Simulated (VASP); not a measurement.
OSZICAR of a VASP run on Zn:

OSZICAR:
```
       N       E                     dE             d eps       ncg     rms          rms(c)
DAV:   1     0.260459250689E+03    0.26046E+03   -0.20875E+04  1064   0.168E+03
DAV:   2     0.136416796986E+02   -0.24682E+03   -0.24195E+03  1096   0.369E+02
DAV:   3    -0.432219748833E+01   -0.17964E+02   -0.17880E+02  1148   0.124E+02
DAV:   4    -0.455249640183E+01   -0.23030E+00   -0.22955E+00  1184   0.136E+01
DAV:   5    -0.455474954336E+01   -0.22531E-02   -0.22506E-02  1248   0.990E-01    0.518E+00
DAV:   6    -0.419532168784E+01    0.35943E+00   -0.20912E+00  1164   0.239E+01    0.392E+00
DAV:   7    -0.418193631823E+01    0.13385E-01   -0.77199E-02  1148   0.569E+00    0.222E+00
DAV:   8    -0.417568171277E+01    0.62546E-02   -0.31676E-02  1140   0.726E+00    0.353E-01
DAV:   9    -0.417442491612E+01    0.12568E-02   -0.78632E-03  1196   0.377E+00    0.109E-01
DAV:  10    -0.417452392996E+01   -0.99014E-04   -0.51782E-03  1156   0.179E+00    0.915E-02
DAV:  11    -0.417459250221E+01   -0.68572E-04   -0.22909E-03  1112   0.102E+00    0.432E-02
DAV:  12    -0.417457951311E+01    0.12989E-04   -0.14119E-04  1128   0.157E-01    0.294E-02
DAV:  13    -0.417458221828E+01   -0.27052E-05   -0.13113E-04  1112   0.314E-01    0.122E-02
DAV:  14    -0.417459592441E+01   -0.13706E-04   -0.60497E-05  1060   0.113E-01    0.843E-03
DAV:  15    -0.417462903500E+01   -0.33111E-04   -0.15107E-05   648   0.115E-01    0.480E-03
DAV:  16    -0.417465155377E+01   -0.22519E-04   -0.76946E-06   628   0.391E-02    0.593E-03
DAV:  17    -0.417465664190E+01   -0.50881E-05   -0.20203E-06   624   0.315E-02
   1 F= -.41746566E+01 E0= -.41740483E+01  d E =-.417466E+01
       N       E                     dE             d eps       ncg     rms          rms(c)
DAV:   1    -0.417522092980E+01   -0.56938E-03   -0.16392E-01  1084   0.272E+00    0.149E-02
DAV:   2    -0.417527410778E+01   -0.53178E-04   -0.54828E-04  1176   0.203E-01    0.145E-02
DAV:   3    -0.417527375322E+01    0.35457E-06   -0.82471E-06   628   0.422E-02    0.872E-03
DAV:   4    -0.417527815712E+01   -0.44039E-05   -0.20757E-06   580   0.396E-02
   2 F= -.41752782E+01 E0= -.41746256E+01  d E =-.621515E-03
       N       E                     dE             d eps       ncg     rms          rms(c)
DAV:   1    -0.417585907051E+01   -0.58532E-03   -0.14770E+00  1096   0.817E+00    0.457E-02
DAV:   2    -0.417634822024E+01   -0.48915E-03   -0.50727E-03  1152   0.645E-01    0.488E-02
DAV:   3    -0.417634451094E+01    0.37093E-05   -0.91570E-05  1164   0.121E-01    0.294E-02
DAV:   4    -0.417636680487E+01   -0.22294E-04   -0.12295E-05   624   0.962E-02    0.123E-02
DAV:   5    -0.417636918465E+01   -0.23798E-05   -0.71467E-06   608   0.933E-02
   3 F= -.41763692E+01 E0= -.41755748E+01  d E =-.171254E-02
       N       E                     dE             d eps       ncg     rms          rms(c)
DAV:   1    -0.417638920374E+01   -0.22399E-04   -0.25935E-01  1064   0.342E+00    0.189E-02
DAV:   2    -0.417647254512E+01   -0.83341E-04   -0.87190E-04  1172   0.254E-01    0.179E-02
DAV:   3    -0.417647191687E+01    0.62826E-06   -0.12878E-05   692   0.461E-02    0.105E-02
DAV:   4    -0.417647656182E+01   -0.46450E-05   -0.23338E-06   580   0.391E-02
   4 F= -.41764766E+01 E0= -.41756281E+01  d E =-.181992E-02
       N       E                     dE             d eps       ncg     rms          rms(c)
DAV:   1    -0.417677701598E+01   -0.30510E-03   -0.22965E-01  1064   0.327E+00    0.206E-02
DAV:   2    -0.417683571072E+01   -0.58695E-04   -0.58593E-04  1124   0.236E-01    0.169E-02
DAV:   3    -0.417683567367E+01    0.37047E-07   -0.21542E-05   676   0.119E-01    0.104E-02
DAV:   4    -0.417683719058E+01   -0.15169E-05   -0.37082E-06   576   0.377E-02
   5 F= -.41768372E+01 E0= -.41759351E+01  d E =-.360629E-03
       N       E                     dE             d eps       ncg     rms          rms(c)
DAV:   1    -0.417702817894E+01   -0.19251E-03   -0.20676E+00  1064   0.981E+00    0.629E-02
DAV:   2    -0.417755620256E+01   -0.52802E-03   -0.53989E-03  1100   0.800E-01    0.567E-02
DAV:   3    -0.417756314639E+01   -0.69438E-05   -0.31628E-04  1172   0.418E-01    0.352E-02
DAV:   4    -0.417757089697E+01   -0.77506E-05   -0.38963E-05   972   0.124E-01
   6 F= -.41775709E+01 E0= -.41765645E+01  d E =-.109434E-02
```

Task: Which electronic solver shows in the log?

Result: It is blocked Davidson (ALGO = Normal, or the opening steps of other solvers). The INCAR had ALGO = Normal.

Task: Can the final energy be trusted as converged?

Result: The run converged. It stopped with EDIFF = 1E-5, NELM = 100, NSW = 50 and EDIFFG = -0.03 after 6 ionic steps (PBE GGA, plane waves, VASP's PBE PAW potentials (set 64)).

The cell is a thin slab with vacuum, built from Zn (hcp): (001) face.
